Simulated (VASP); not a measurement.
```xyz
1
Lattice="-1.6184 1.6184 2.5046 1.6184 -1.6184 2.5046 1.6184 1.6184 -2.5046" Properties=species:S:1:pos:R:3 pbc="T T T"
In     3.2368     0.0000     0.0000
```

Calculation: r2SCAN meta-GGA, VASP's PBE PAW potentials (set 64) (plane waves; VASP 6.6.1). Numerical set-up: 480 eV cut-off, 14×14×14 Γ-centred mesh, first-order Methfessel-Paxton smearing of 0.10 eV, potentials In_d.

Each row applies one change to this cell, which was relaxed at other settings and keeps the small stress of the first row; at a fixed cut-off the stress holds a Pulay part, so it need not integrate to ΔE exactly. Stress is in GPa, positive when the cell is compressed.

```json
[
 {"change": "none", "ΔE (meV/atom)": "0.0", "σxx": "0.07", "σyy": "0.07", "σzz": "0.04", "largest shear component, with its sign (GPa)": "0.00", "largest force (eV/Å)": "0.000"},
 {"change": "isotropic strain of -1.0 %", "ΔE (meV/atom)": "3.9", "σxx": "1.52", "σyy": "1.52", "σzz": "1.39", "largest shear component, with its sign (GPa)": "0.00", "largest force (eV/Å)": "0.000"},
 {"change": "isotropic strain of -1.5 %", "ΔE (meV/atom)": "(withheld)", "σxx": "(withheld)", "σyy": "(withheld)", "σzz": "(withheld)", "largest shear component, with its sign (GPa)": "(withheld)", "largest force (eV/Å)": "(withheld)"},
 {"change": "uniaxial strain of -1.0 % along x", "ΔE (meV/atom)": "1.0", "σxx": "1.02", "σyy": "0.27", "σzz": "0.30", "largest shear component, with its sign (GPa)": "0.00", "largest force (eV/Å)": "0.000"},
 {"change": "isotropic strain of +0.5 %", "ΔE (meV/atom)": "0.5", "σxx": "-0.57", "σyy": "-0.57", "σzz": "-0.55", "largest shear component, with its sign (GPa)": "0.00", "largest force (eV/Å)": "0.000"},
 {"change": "uniaxial strain of +4.0 % along z", "ΔE (meV/atom)": "(withheld)", "σxx": "(withheld)", "σyy": "(withheld)", "σzz": "(withheld)", "largest shear component, with its sign (GPa)": "(withheld)", "largest force (eV/Å)": "(withheld)"},
 {"change": "uniaxial strain of +1.0 % along x", "ΔE (meV/atom)": "0.5", "σxx": "-0.73", "σyy": "-0.14", "σzz": "-0.21", "largest shear component, with its sign (GPa)": "0.00", "largest force (eV/Å)": "0.000"}
]
```

Problem. Fill in the missing entries.

Solution. 
- uniaxial strain of +4.0 % along z, ΔE (meV/atom): 6.0
- uniaxial strain of +4.0 % along z, σxx: -1.15
- uniaxial strain of +4.0 % along z, σyy: -1.15
- uniaxial strain of +4.0 % along z, σzz: -2.00
- uniaxial strain of +4.0 % along z, largest shear component, with its sign (GPa): 0.00
- uniaxial strain of +4.0 % along z, largest force (eV/Å): 0.000
- isotropic strain of -1.5 %, ΔE (meV/atom): 8.5
- isotropic strain of -1.5 %, σxx: 2.33
- isotropic strain of -1.5 %, σyy: 2.33
- isotropic strain of -1.5 %, σzz: 2.15
- isotropic strain of -1.5 %, largest shear component, with its sign (GPa): 0.00
- isotropic strain of -1.5 %, largest force (eV/Å): 0.000

Failed runs are left out, and for metals the shear rows, which the mesh's noise covers. A uniaxial strain also changes the cell's shape, so the same noise can touch the uniaxial rows, most of all the small strains of 1 % along x: they are no safe source of elastic constants for this soft metal.

The compound is In in the bct structure.
